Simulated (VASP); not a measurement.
# PtRhO3 (Pm-3m) in VASP: single point with r2SCAN

Aim: the single point of PtRhO3 with r2SCAN.

Everything below comes from runs of VASP 6.6.1. Logs are shortened: lines on timing, memory, paths and dates and some standing lists are left out, and cuts for length are marked.

### Step 1. The cell of the first run

Symmetry: Pm-3m, No. 221, cubic system. Conventional cell: a = 3.639 Å, b = 3.639 Å, c = 3.639 Å, α = 90.00°, β = 90.00°, γ = 90.00°. Within 3.4 Å of Pt (site symmetry m-3m) lie 12 O at 2.57 Å and 8 Rh at 3.15 Å. Rh (site symmetry m-3m) has 6 O at 1.82 Å within 2.4 Å. Within 2.4 Å of O (site symmetry 4/mmm) lie 2 Rh at 1.82 Å.

### Step 2. Single point, r2SCAN

Input file POSCAR:

```
PtRhO3
1.0
    3.6385600000      0.0000000000      0.0000000000
    0.0000000000      3.6385600000      0.0000000000
    0.0000000000      0.0000000000      3.6385600000
Pt Rh O
1 1 3
Direct
    0.5000000000      0.5000000000      0.5000000000
    0.0000000000      0.0000000000      0.0000000000
    0.0000000000      0.5000000000      0.0000000000
    0.5000000000      0.0000000000      0.0000000000
    0.0000000000      0.0000000000      0.5000000000
```

Input file INCAR.step1:

```
SYSTEM = PtRhO3
  PREC = Accurate
  ENCUT = 660
  ISMEAR = -1
  SIGMA = 0.1
  LREAL = .False.
  LASPH = .True.
  NELM = 120
  NBANDS = 30
  GGA = PE
  ALGO = Normal
  EDIFF = 1E-5
  LWAVE = .True.
  LCHARG = .False.
  GGA_COMPAT = .False.
```

Input file INCAR.step2:

```
SYSTEM = PtRhO3
  PREC = Accurate
  ENCUT = 660
  EDIFF = 1E-6
  ISMEAR = -1
  SIGMA = 0.1
  LREAL = .False.
  LASPH = .True.
  NELM = 120
  ALGO = Normal
  ISIF = 2
  LWAVE = .False.
  LCHARG = .False.
  METAGGA = R2SCAN
  LMIXTAU = .True.
  NBANDS = 30
  ISTART = 1
  GGA_COMPAT = .False.
```

Input file KPOINTS:

```
regular mesh
0
Gamma
  9 9 9
  0 0 0
```

Potentials or basis: VASP PAW PBE potentials, release 64 (Pt, Rh_pv, O).

The run is started by

```
$ cat potpaw_PBE.64/Pt/POTCAR potpaw_PBE.64/Rh_pv/POTCAR potpaw_PBE.64/O/POTCAR > POTCAR
$ cp INCAR.step1 INCAR
$ mpirun -np 1 vasp_std > vasp.out
$ cp INCAR.step2 INCAR
$ mpirun -np 1 vasp_std > vasp.out
```

OUTCAR:

```text
SYSTEM = PtRhO3
   PREC = Accurate
   ENCUT = 660
   EDIFF = 1E-6
   ISMEAR = -1
   LREAL = .False.
   LASPH = .True.
   NELM = 120
   ISIF = 2
   METAGGA = R2SCAN
   ISTART = 1

 ion  position               nearest neighbor table
   1  0.500  0.500  0.500-   3 2.57   4 2.57   5 2.57   3 2.57   4 2.57   4 2.57   5 2.57   4 2.57
                             3 2.57   5 2.57   3 2.57   5 2.57   2 3.15   2 3.15   2 3.15   2 3.15
   2  0.000  0.000  0.000-   3 1.82   4 1.82   5 1.82   5 1.82   3 1.82   4 1.82   1 3.15   1 3.15
                             1 3.15   1 3.15   1 3.15   1 3.15   1 3.15   1 3.15
   3  0.000  0.500  0.000-   2 1.82   2 1.82   1 2.57   1 2.57   1 2.57   1 2.57
   4  0.500  0.000  0.000-   2 1.82   2 1.82   1 2.57   1 2.57   1 2.57   1 2.57
   5  0.000  0.000  0.500-   2 1.82   2 1.82   1 2.57   1 2.57   1 2.57   1 2.57

  LATTYP: Found a simple cubic cell.
 ALAT       =     3.6385600000

  Lattice vectors:

 A1 = (   3.6385600000,   0.0000000000,   0.0000000000)
 A2 = (   0.0000000000,   3.6385600000,   0.0000000000)
 A3 = (   0.0000000000,   0.0000000000,   3.6385600000)

Analysis of symmetry for initial positions (statically):
=====================================================================
 Subroutine PRICEL returns:
 Original cell was already a primitive cell.

 Routine SETGRP: Setting up the symmetry group for a
 simple cubic supercell.

 Subroutine GETGRP returns: Found 48 space group operations
 (whereof 48 operations were pure point group operations)
 out of a pool of 48 trial point group operations.

The static configuration has the point symmetry O_h .

Analysis of symmetry for dynamics (positions and initial velocities):
=====================================================================
 Subroutine PRICEL returns:
 Original cell was already a primitive cell.

 Routine SETGRP: Setting up the symmetry group for a
 simple cubic supercell.

 Subroutine GETGRP returns: Found 48 space group operations
 (whereof 48 operations were pure point group operations)
 out of a pool of 48 trial point group operations.

The dynamic configuration has the point symmetry O_h .

 Subroutine INISYM returns: Found 48 space group operations
 (whereof 48 operations are pure point group operations),
 and found     1 'primitive' translations

----------------------------------------------------------------------------------------

                                     Primitive cell

  volume of cell :      48.1713
[... 89 lines left out ...]
   ISPIN  =      1    spin polarized calculation?
   LNONCOLLINEAR =      F non collinear calculations
   LSORBIT =      F    spin-orbit coupling
   LASPH  =      T    aspherical Exc in radial PAW
   ENCUT  =  660.0 eV  48.51 Ry    6.96 a.u.   7.62  7.62  7.62*2*pi/ulx,y,z
   NELM   =    120;   NELMIN=  2; NELMDL=  0     # of ELM steps
   EDIFF  = 0.1E-05   stopping-criterion for ELM
   LREAL  =      F    real-space projection
[... 7 lines left out ...]
   TEBEG  =    0.0;   TEEND  =   0.0 temperature during run
   PSTRESS=    0.0 pullay stress
   NELECT =      43.0000    total number of electrons
   NUPDOWN=      -1.0000    fix difference up-down
   EMIN   =  10.00;   EMAX   =-10.00  energy-range for DOS
   EFERMI =   0.00;   METHOD = LEGACY
   ISMEAR =    -1;   SIGMA  =   0.10  broadening in eV -4-tet -1-fermi 0-gaus
   EFERMI_NEDOS =   21; number of points for ismear=-14 and -15
   IALGO  =     38    algorithm
   IMIX   =      4    mixing-type and parameters
     AMIX     =   0.40;   BMIX     =  1.00
     AMIX_MAG =   1.60;   BMIX_MAG =  1.00
  volume/ion in A,a.u.               =       9.63        65.02
  Fermi-wavevector in a.u.,A,eV,Ry     =   1.576285  2.978747 33.806053  2.484675
  Thomas-Fermi vector in A             =   2.677141
   LORBIT       =      0    0 simple, 1 ext, 2 COOP (PROOUT), +10 PAW based schemes
   METAGGA = R2SCAN    functional components
   LHFCALC =     F    Hartree Fock is set to
   AEXX    =    0.0000 exact exchange contribution
   IVDW    =     0    specifies the selected vdW correction
   LEPSILON=     F    determine dielectric tensor
   LRPA    =     F    only Hartree local field effects (RPA)
 non-spin polarized calculation
  energy-cutoff  :      660.00
  volume of cell :       48.17
 maximum number of plane-waves:      1875
   NGX = 15   NGY = 15   NGZ = 15

 number of electron      42.9999979 magnetization

 Free energy of the ion-electron system (eV)
  ---------------------------------------------------
  ext. energy  EPLUGINS =         0.00000000
  ---------------------------------------------------
  free energy    TOTEN  =       -90.82628888 eV

  energy without entropy =      -90.62742451  energy(sigma->0) =      -90.72685669

 E-fermi :   9.1506     XC(G=0): -14.0352

 val. band max:        9.1463029218   @ k =   0.4444   0.2222   0.0000
 cond. band min:       9.1688899508   @ k =   0.3333   0.3333   0.1111
 fundamental gap:      0.0225870291
 Fermi energy:         9.1505537732

 k-point     1 :       0.0000    0.0000    0.0000
  band No.  band energies     occupation
      1     -41.2612      2.00000
      2     -41.2612      2.00000
      3     -41.2612      2.00000
      4     -13.2730      2.00000
      5     -12.0483      2.00000
      6     -12.0483      2.00000
[... 781 lines left out ...]
     29      20.7594      0.00000
     30      23.9890      0.00000

 [... further k-points ...]

------------------------ aborting loop because EDIFF is reached ----------------------------------------

  FORCE on cell =-STRESS in cart. coord.  units (eV):
  Direction    XX          YY          ZZ          XY          YZ          ZX
  --------------------------------------------------------------------------------------
  -------------------------------------------------------------------------------------
  Total       16.0281482     16.0281482     16.0281482     -0.0000000      0.0000000     -0.0000000
  in kB      533.0958582    533.0958582    533.0958582     -0.0000000      0.0000000     -0.0000000
  external PRESSURE =     533.0958582 kB  Pullay stress =       0.0000000 kB

 VOLUME and BASIS-vectors are now :
 -----------------------------------------------------------------------------
  energy-cutoff  :      660.00
  volume of cell :       48.17
      direct lattice vectors                 reciprocal lattice vectors
     3.638560000  0.000000000  0.000000000     0.274834000  0.000000000  0.000000000
     0.000000000  3.638560000  0.000000000     0.000000000  0.274834000  0.000000000
     0.000000000  0.000000000  3.638560000     0.000000000  0.000000000  0.274834000

 POSITION                                       TOTAL-FORCE (eV/Angst)
 -----------------------------------------------------------------------------------
      1.81928      1.81928      1.81928         0.000000      0.000000      0.000000
      0.00000      0.00000      0.00000         0.000000      0.000000      0.000000
      0.00000      1.81928      0.00000         0.000000      0.000000      0.000000
      1.81928      0.00000      0.00000         0.000000      0.000000      0.000000
      0.00000      0.00000      1.81928         0.000000      0.000000      0.000000
 -----------------------------------------------------------------------------------
    total drift:                                0.000000     -0.000000      0.000000

  FREE ENERGIE OF THE ION-ELECTRON SYSTEM (eV)
  ---------------------------------------------------
  free  energy   TOTEN  =       -90.8262888781 eV

  energy  without entropy=      -90.6274245095  energy(sigma->0) =      -90.72685669
```

OSZICAR.step1:

```text
N       E                     dE             d eps       ncg     rms          rms(c)
DAV:   1     0.458967903217E+03    0.45897E+03   -0.28095E+04  2100   0.179E+03
DAV:   2    -0.873623653482E+01   -0.46770E+03   -0.44676E+03  2330   0.464E+02
DAV:   3    -0.316256338597E+02   -0.22889E+02   -0.22588E+02  2382   0.107E+02
DAV:   4    -0.318278851577E+02   -0.20225E+00   -0.20216E+00  2436   0.106E+01
DAV:   5    -0.318300410529E+02   -0.21559E-02   -0.21558E-02  2364   0.108E+00    0.526E+01
DAV:   6    -0.347325134528E+02   -0.29025E+01   -0.15911E+02  2280   0.711E+01    0.751E+01
DAV:   7    -0.256050831391E+02    0.91274E+01   -0.35847E+01  2274   0.379E+01    0.215E+01
DAV:   8    -0.254915094764E+02    0.11357E+00   -0.62337E+00  2190   0.217E+01    0.216E+01
DAV:   9    -0.251677987960E+02    0.32371E+00   -0.92138E+00  2310   0.106E+01    0.753E+00
DAV:  10    -0.248438101867E+02    0.32399E+00   -0.19461E+00  2364   0.857E+00    0.135E+00
DAV:  11    -0.248300365985E+02    0.13774E-01   -0.53396E-02  2358   0.258E+00    0.487E-01
DAV:  12    -0.248284793067E+02    0.15573E-02   -0.86809E-03  2454   0.528E-01    0.166E-01
DAV:  13    -0.248283742260E+02    0.10508E-03   -0.56479E-04  2436   0.152E-01    0.314E-02
DAV:  14    -0.248283673721E+02    0.68539E-05   -0.32664E-05  1994   0.566E-02
   1 F= -.24828367E+02 E0= -.24726450E+02  d E =-.203835E+00
```

Wall time 3.2 min (1 thread of Intel Xeon 8481C, shared host); peak memory 0.22 GiB.

What came out:

```yaml
Free_energy: -90.8263 eV
Pressure: 53.3 GPa
Band_gap_on_the_k_mesh: zero (an odd number of electrons rules out a gap without spin polarisation)
```

Levels at points of the mesh, in eV from the Fermi level:
| k point | band 20 | band 21 | band 22 | band 23 | band 24 | band 25 |
| --- | --- | --- | --- | --- | --- | --- |
| (0.00, 0.00, 0.00) | -2.49 | -1.35 | -1.35 | -1.35 | -0.05 | -0.05 |

Caveat: the cell stands under pressure; the PAW data sets were made with another functional, which shifts forces and pressure a little; spin-orbit coupling is left out, which moves the levels of the heavy elements; an odd number of electrons without spin polarisation forces a metal; a magnetic or distorted state may lie lower.

The gap in the log of VASP goes by the Fermi energy; the results here count the filled bands.